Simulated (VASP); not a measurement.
```yaml
crystal:
  lattice:
    - [3.25266, 0.00000, 0.00000]
    - [0.00000, 3.25266, 0.00000]
    - [0.00000, 0.00000, 3.25266]
  atoms:
    - { symbol: Zr, position: [0.50000, 0.50000, 0.50000] }
    - { symbol: Cu, position: [0.00000, 0.00000, 0.00000] }
```

The base run (VASP): PBE GGA, plane waves, VASP's PBE PAW potentials (set 64). Settings: 400 eV cut-off, 10×10×10 Γ-centred mesh, first-order Methfessel-Paxton smearing of 0.10 eV, potentials Zr_sv Cu, PREC = Accurate, LASPH = .TRUE., LREAL = .FALSE., ADDGRID not set.

One setting is varied; ΔE counts from the base run. The base run took about 30 core-seconds. The timings are rough (shared machines, no repeats); factors under 2 mean little.

Pressures at a finite cut-off, here 400 eV, hold a Pulay part, which wasn't tested here.

```csv
setting,cost over the base run,electronic steps,ΔE (meV/atom),pressure (GPa)
PREC = Low,___,15,___,___
PREC = Normal,within a factor of 2,15,-0.2,1.91
ADDGRID = .TRUE.,within a factor of 2,15,0.0,1.92
PREC = Single,within a factor of 2,15,0.4,1.83
base run,reference,15,0.0,1.91
LASPH = .FALSE.,within a factor of 2,15,0.5,1.92
LREAL = Auto,within a factor of 2,15,0.0,1.88
```

Q: Complete the blanks.

A: 
- PREC = Low, cost over the base run: about 1/3
- PREC = Low, ΔE (meV/atom): 0.2
- PREC = Low, pressure (GPa): 1.90

Left out are runs that failed, have no time on record or changed the cell.

The structure comes from a computed database's ZrCu entry (Pm-3m); how it stands against other phases isn't given here. The cell was not relaxed at this level.
